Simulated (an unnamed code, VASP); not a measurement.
# GaS (Ga2S2, 1 layer) in two plane-wave programs

One calculation is typed for both programs; each brings its own data sets. How far apart do they land? The structure shown is the end of the unnamed-code relaxation below.

Calculated with the unnamed code; plane waves, with VASP 6.6.1 beside it; PBE.

### Step 1. Set-up

The cell holds 4 atoms: 2 S and 2 Ga. Its edges and angles: a = 3.629 Å, b = 3.629 Å, c = 19.439 Å, α = 90.0°, β = 90.0°, γ = 120.0°. Vacuum lies along c.

Coordinates:

```cif
data_structure
_symmetry_space_group_name_H-M 'P 1'
_symmetry_Int_Tables_number 1
_cell_length_a 3.6286
_cell_length_b 3.6286
_cell_length_c 19.4388
_cell_angle_alpha 90.000
_cell_angle_beta 90.000
_cell_angle_gamma 120.000
_cell_volume 221.66
loop_
_atom_site_label
_atom_site_type_symbol
_atom_site_fract_x
_atom_site_fract_y
_atom_site_fract_z
_atom_site_occupancy
S1 S 0.33333 0.66667 0.38070 1
S2 S 0.33333 0.66667 0.61930 1
Ga3 Ga 0.00000 0.00000 0.43643 1
Ga4 Ga 0.00000 0.00000 0.56357 1
```

### Step 2. The unnamed code: relaxation, PBE

The unnamed code runs on its default PAW (the set named soft_2) files.

This run makes the geometry at which the two programs are then compared.

Contents of input.yaml:

```yaml
crystal:
  lattice:
    - [3.588, 0.0, 0.0]
    - [-1.794, 3.1072991488, 0.0]
    - [0.0, 0.0, 19.4387516104]
  atoms:
    - { symbol: S, position: [0.3333333333, 0.6666666667, 0.385827246] }
    - { symbol: Ga, position: [0.0, 0.0, 0.437238768] }
    - { symbol: Ga, position: [0.0, 0.0, 0.562761232] }
    - { symbol: S, position: [0.3333333333, 0.6666666667, 0.614172754] }
kpoints:
  mp_grid: { grid: [12, 12, 1] }
hamiltonian:
  xc: pbe
scf:
  occupations: { method: fermi_dirac, width: 0.05 }
  convergence: { dr2_threshold: 1.0e-08 }
efield:
  axis: 3
  dipole_correction: true
  ramp_position: 0.97
  ramp_width: 0.04
relax:
  f_tol: 0.01
  cell: { fix: [c, alpha, beta] }
output:
  write_potential: true
  write_density: true
  volumetric_format: npy
```

On the command line:

```console
> dft run input.yaml --threads 2 --pin off --max-ram 4096MiB --backend cpu --events-out ev --progress --plain --runs-dir out
```

Numbers of over 12 decimals in the logs are rounded to 6 here.

The program printed:

```text
Warning: relax.cell: scf.convergence.dr2_threshold = 1e-8 eV is looser than the 4e-10 eV advised for a relaxation that steers and ends on the stress (1e-10 eV for each atom of the cell: 4). What an SCF threshold leaves in a stress goes as its square root, and in the free energy as the threshold itself, and one threshold admits the most on a small cell: [figures from the program's tests cut] Set scf.convergence.dr2_threshold to 4e-10 eV or tighter. The threshold is an SCF's pass mark: one that does not reach it within its budget of iterations ends unconverged, or closes short of it on a stop that the run arms, and scf.convergence.dr2_threshold's page says what that costs each kind of run
Engine: dft, aarch64-unknown-linux-gnu
Pseudopotentials: kind: paw
Pseudopotential: S, paw, valence charge 6, recommended cutoff 420 eV (normal), S.paw
Pseudopotential: Ga, paw, valence charge 13, recommended cutoff 420 eV (normal), Ga.paw
Functional definition: PBE
  parameter kappa = 0.804
  parameter beta = 0.066725
  exchange = pbe_x(kappa = kappa, mu = beta*pi^2/3)
  correlation = pbe_c(beta = beta)
Crystal: 4 atoms, lattice volume = 216.722 Å³
Basis set: ecut = 420 eV, 4139 PW (Γ), exchange–correlation on 48×48×270 points (8 copies of the dense FFT grid, shifted against one another)
Bands: 23, of which v1, the nominal top of the filled ones, is band 19 counted from 1 (18 counted from 0)
Symmetry: 6 space group operations
k-points: 19 of 144 (time reversal used)
Non-local potential: S, projectors of the file, l = 0: 2, l = 1: 2, l = 2: 2
Non-local potential: Ga, projectors of the file, l = 0: 2, l = 1: 2, l = 2: 3, l = 3: 1
PAW form: soft (Blöchl's): semilocal exchange-correlation on the pseudo side does not see the compensation charge
PAW one-centre angular grid: S, 110 points (default); XC on 64 Gauss nodes
PAW one-centre angular grid: Ga, 590 points (default); XC on 64 Gauss nodes
Initial density: superposition of atomic densities (neutral atoms: chi_scale 0, normalization atom), corrected by the library's trained network
Initial wavefunctions: pseudopotential atomic-orbital guess
Functional: x = pbe(κ = 0.804, μ = 0.219515), c = pbe(β = 0.066725)
SCF iter   1: F=—  HF=-9372.688237 eV  |F-HF|=—  |Δ(HF+E_count)|=         —  Δρ=1.24e-3  dr2=5.14e-3  ethr=1.77e-3  p=0.000 e·Å  D=3.55e-4 V/Å  ΔV_dip=-0.01 eV  dr2_dipole=5.88e-7  V_vac-E_F(+/−)=4.82/4.83 eV  ⟨swp⟩=7.1  Hψ=2315  notcnv=0
efield: sawtooth ramp at fractional position 0.9700 (set: `efield.ramp_position`, or a place that a band, a saddle search or an elastic batch's reference lends), width 0.0400; the density the first Hamiltonian is built on has a dipole p = 0.000 e·Å; the dipole correction subtracts the counter field D = 3.55e-4 V/Å, which shifts the + side's vacuum level by -0.01 eV against the − side's; the planar-averaged density in the ramp window peaks in size at 4.3e-5 e/Å³
preconditioner: auto → Resta (q_TF=auto, 2.041 Å⁻¹)  ε∞=2.2  [insulator: Δε(μ)=2.273 eV  Ē_g=14.325 eV  σ=0.050 eV  W_gap=1.00  n_scr=18 (ndim 8)  ℏωp=15.5 eV  f_vac=0.599  D(μ)=0.00/eV (n_scr^D=0)  ε∞_Penn≈2.2  vacuum switching on, ρ_ref=1.5e-2 e/Å³]
SCF iter   2: F=—  HF=-9372.686009 eV  |F-HF|=—  |Δ(HF+E_count)|=   2.23e-3  Δρ=4.58e-4  dr2=5.02e-4  ethr=1.35e-5  p=0.000 e·Å  D=1.79e-5 V/Å  ΔV_dip=-0.00 eV  dr2_dipole=1.62e-7  V_vac-E_F(+/−)=4.79/4.79 eV  ⟨swp⟩=2.0  Hψ=934  notcnv=0
SCF iter   3: F=—  HF=-9372.686502 eV  |F-HF|=—  |Δ(HF+E_count)|=   4.93e-4  Δρ=2.34e-4  dr2=9.32e-5  ethr=1.32e-6  p=0.000 e·Å  D=9.64e-5 V/Å  ΔV_dip=-0.00 eV  dr2_dipole=1.54e-7  V_vac-E_F(+/−)=4.79/4.79 eV  ⟨swp⟩=3.0  Hψ=815  notcnv=0
SCF iter   4: F=—  HF=-9372.686952 eV  |F-HF|=—  |Δ(HF+E_count)|=   4.50e-4  Δρ=5.92e-5  dr2=8.40e-6  ethr=2.45e-7  p=-0.000 e·Å  D=-1.34e-4 V/Å  ΔV_dip=0.00 eV  dr2_dipole=6.22e-7  V_vac-E_F(+/−)=4.78/4.78 eV  ⟨swp⟩=3.3  Hψ=896  notcnv=0
SCF iter   5: F=—  HF=-9372.686988 eV  |F-HF|=—  |Δ(HF+E_count)|=   3.62e-5  Δρ=2.33e-5  dr2=2.88e-6  ethr=2.21e-8  p=0.000 e·Å  D=1.37e-4 V/Å  ΔV_dip=-0.00 eV  dr2_dipole=8.74e-7  V_vac-E_F(+/−)=4.78/4.78 eV  ⟨swp⟩=2.0  Hψ=798  notcnv=0
SCF iter   6: F=—  HF=-9372.686988 eV  |F-HF|=—  |Δ(HF+E_count)|=   2.68e-7  Δρ=1.19e-5  dr2=8.44e-7  ethr=7.58e-9  p=-0.000 e·Å  D=-9.63e-5 V/Å  ΔV_dip=0.00 eV  dr2_dipole=2.69e-7  V_vac-E_F(+/−)=4.78/4.78 eV  ⟨swp⟩=2.1  Hψ=526  notcnv=0
SCF iter   7: F=—  HF=-9372.686989 eV  |F-HF|=—  |Δ(HF+E_count)|=   4.45e-7  Δρ=4.10e-6  dr2=6.25e-8  ethr=2.22e-9  p=-0.000 e·Å  D=-2.33e-5 V/Å  ΔV_dip=0.00 eV  dr2_dipole=5.32e-9  V_vac-E_F(+/−)=4.78/4.78 eV  ⟨swp⟩=2.9  Hψ=807  notcnv=0
[...]
Basis set: ecut = 420 eV, 4277 PW (Γ), exchange–correlation on 50×50×270 points (8 copies of the dense FFT grid, shifted against one another)
Initial wavefunctions: pseudopotential atomic-orbital guess (no wavefunctions were taken with the density)
iter 1 solved again at ethr=1.01e-7 eV; its pass at ethr=3.10e-3 eV (dr2=3.84e-5 eV) is discarded
SCF iter   1: F=—  HF=-9372.789461 eV  |F-HF|=—  |Δ(HF+E_count)|=         —  Δρ=2.49e-4  dr2=3.18e-6  ethr=1.01e-7  p=-0.000 e·Å  D=-8.26e-6 V/Å  ΔV_dip=0.00 eV  dr2_dipole=1.27e-12  V_vac-E_F(+/−)=4.99/4.99 eV  ⟨swp⟩=4.1  Hψ=3932  notcnv=0
efield: sawtooth ramp at fractional position 0.9700 (set: `efield.ramp_position`, or a place that a band, a saddle search or an elastic batch's reference lends), width 0.0400; the density the first Hamiltonian is built on has a dipole p = -0.000 e·Å; the dipole correction subtracts the counter field D = -8.26e-6 V/Å, which shifts the + side's vacuum level by +0.00 eV against the − side's; the planar-averaged density in the ramp window peaks in size at 9.5e-6 e/Å³
preconditioner: auto → Resta (q_TF=auto, 2.033 Å⁻¹)  ε∞=2.2  [insulator: Δε(μ)=2.366 eV  Ē_g=14.043 eV  σ=0.050 eV  W_gap=1.00  n_scr=30 (ndim 8)  ℏωp=15.4 eV  f_vac=0.591  D(μ)=0.00/eV (n_scr^D=0)  ε∞_Penn≈2.2  vacuum switching on, ρ_ref=1.4e-2 e/Å³]
SCF iter   2: F=—  HF=-9372.793082 eV  |F-HF|=—  |Δ(HF+E_count)|=   3.62e-3  Δρ=1.25e-4  dr2=9.94e-7  ethr=8.36e-9  p=-0.000 e·Å  D=-8.58e-6 V/Å  ΔV_dip=0.00 eV  dr2_dipole=2.13e-11  V_vac-E_F(+/−)=4.99/4.99 eV  ⟨swp⟩=3.9  Hψ=957  notcnv=0
SCF iter   3: F=—  HF=-9372.794906 eV  |F-HF|=—  |Δ(HF+E_count)|=   1.82e-3  Δρ=2.14e-5  dr2=3.69e-7  ethr=2.62e-9  p=-0.000 e·Å  D=-5.69e-6 V/Å  ΔV_dip=0.00 eV  dr2_dipole=2.44e-10  V_vac-E_F(+/−)=4.98/4.98 eV  ⟨swp⟩=3.2  Hψ=847  notcnv=0
SCF iter   4: F=—  HF=-9372.795020 eV  |F-HF|=—  |Δ(HF+E_count)|=   1.13e-4  Δρ=2.76e-6  dr2=6.16e-9  ethr=2.63e-11  p=-0.000 e·Å  D=-9.58e-6 V/Å  ΔV_dip=0.00 eV  dr2_dipole=1.27e-10  V_vac-E_F(+/−)=4.98/4.98 eV  ⟨swp⟩=10.3  Hψ=4068  notcnv=0
SCF iter   5: F=-9372.795024 eV  HF=-9372.795024 eV  |F-HF|=2.69e-7  |Δ(HF+E_count)|=   4.32e-6  Δρ=6.48e-7  dr2=1.45e-9  ethr=1.62e-11  p=-0.000 e·Å  D=-6.00e-6 V/Å  ΔV_dip=0.00 eV  dr2_dipole=1.73e-10  V_vac-E_F(+/−)=4.98/4.98 eV  ⟨swp⟩=6.5  Hψ=3085  notcnv=0
SCF 5 converged in 5 iterations: F = -9372.795024 eV  dr2 = 1.45e-9
relax step   5: F+E_penalty+E_count = -9372.79502442 eV  Δ(F+E_penalty+E_count) = -3.854e-4 eV  max|allowed force component| = 1.243e-3 eV/Å  Δτ_max = 0.0000 Å  P = +0.005 GPa  Ω = 221.660 Å³  fix = [c, alpha, beta]  reactions: c +0.003 GPa  stress off target by 5.98e-3 GPa on what of the cell is left free  SCF on the basis re-selected at this cell (its energy is not comparable with the rows above)  (5 SCF iters)
basis re-selected at this cell: Δ(F+E_penalty+E_count) = -3.854e-4 eV, ΔP = -0.001 GPa vs the last step (what re-selecting the basis moved, of the pressure what is left beyond the Pulay correction that the steps carried, after the strain that the cell walked since its last selection, with what the two solves' SCF thresholds leave and, on support functions, any second-order correction that the steps lacked; it is no measure of the basis error at this ecutwfc). The dense FFT grid was sized anew with the basis: this SCF ran on 25×25×135 points, the steps before it on 24×24×135, so part of this shift can come from that change (see relax.cell in the input reference). [rest of the remark cut]
WARN: The input density's exchange-correlation potential varies sharply where the density is thin. Do not read a vacuum level from v_tot or v_xc, or from such a field of the output density. On a cell that repeats whose density bears no net charge and no dipole along the vacuum's axis use v_es (v_loc + v_h of the components); under efield.dipole_correction with no amplitude use v_es + v_field, which holds any external [...]
SCF converged after 5 iterations
Free energy (F): -9372.795024 eV
Harris-Foulkes:  -9372.795024 eV  (|F-HF|=2.69e-7)
Internal energy: -9372.795024 eV  (E = F + TS)
E sigma→0 (E₀):  -9372.795024 eV
Fermi energy:    -0.346322 eV
Dipole field:    D = -0.000023 V/Å  (p = -0.000028 e·Å, saw-weighted, corrected)
Work function:   Φ+ = 4.9852 eV   Φ− = 4.9848 eV
Levels:          The Fermi level and band energies are counted from a zero that moves with the ramp; work functions are not
--- Per-component energies (eV) ---
  E_band       = -432.447338
  E_kinetic    = 442.661403
  E_local      = -22205.526327  (includes V_loc(G=0)·N_el)
  E_nonlocal   = 907.639918
  E_hartree    = 10773.066685
  E_xc         = -330.956450
  E_vxc        = -288.885658  (∫ρ·V_xc dr)
  E_paw        = -5179.514202  (= ΣΔE_a)
  E_vpaw       = -834.474408  (= ΣTr[D̂ρ^β])
  E_aug_tail   = -0.000206  (compensation charges beyond the density's cutoff)
  E_efield     = 0.000000  (sawtooth field / dipole correction)
  E_vefield    = 0.000168  (∫n·V_field dr)
  E_ewald      = 6219.834155
  E_smearing   = -0.000000  (= −TS)
  E_closure    = -0.000000  (closes the sum)
  Σ components = -9372.795024   (vs F -9372.795024, Δ=0.00e0)
--- Forces (eV/Å), atoms counted from 1 ---
  atom   1  S      0.00000000    -0.00000000    -0.00120773
  atom   2  Ga    -0.00000000     0.00000000     0.00080554
  atom   3  Ga     0.00000000     0.00000000    -0.00083733
  atom   4  S      0.00000000    -0.00000000     0.00124380
  max |Σ_I F_I| component: 4.28e-6 eV/Å
--- Stress (GPa, compression-positive) ---
        0.005978       0.000000      -0.000000
        0.000000       0.005978       0.000000
       -0.000000       0.000000       0.002589
  P = ⅓ Tr σ = 0.0048 GPa (0.048 kbar)
--- Band table (eV; the first three rows and the last of 19) ---
  k-point 0: bands = [... 15 lower, -2.5140, -2.4182, -2.4182, -1.7006, 0.7726, 1.8692, 3.6546, 3.6546]
  k-point 1: bands = [... 15 lower, -2.8820, -2.6218, -2.5137, -1.6310, 1.1708, 2.2432, 3.3257, 3.7866]
  k-point 2: bands = [... 15 lower, -3.6375, -2.8918, -2.7554, -1.5993, 1.7301, 2.1918, 3.5029, 4.0689]
  k-point 18: bands = [... 15 lower, -5.3002, -3.7695, -3.1531, -2.9435, 1.1724, 2.1642, 3.3681, 4.1992]
--- Relaxed structure (4 steps of the walk, 4 accepted, 1 SCFs on fresh bases) ---
  F+E_penalty+E_count = -9372.79502442 eV   max|allowed force component| = 1.243e-3 eV/Å   (the final SCF, on the basis selected at the relaxed cell)
  cell:  # Å, volume = 221.6601 Å³
    - [3.628643, 0.0, 0]
    - [-1.814321, 3.142497, 0]
    - [0, 0, 19.4387516104]
  atoms:
    - { symbol: S, position: [0.333333, 0.666667, 0.380703] }
    - { symbol: Ga, position: [0, -3.7007434155248937e-17, 0.436434] }
    - { symbol: Ga, position: [0, -3.7007434155248937e-17, 0.563566] }
    - { symbol: S, position: [0.333333, 0.666667, 0.619297] }
```

The job ended after 25 s (2 threads of Arm Neoverse V1, shared host; peak memory 0.45 GiB).

(Continued in part 2 of 2.)

[Lines on the potential files, build, host, timing and source positions are cut from VASP's logs without a mark.]

[Logs are printed without paths, hosts, clocks, repeated set-up lines and the standing remarks that a program may print on its own settings, such as how far it seeks lower states.]

[Hosts, paths, dates, database ids (printed as entryN), source tags and the programs' standing remarks are cut or masked in the printed files.]

[VASP runs that did not converge can be left out without a line of their own.]
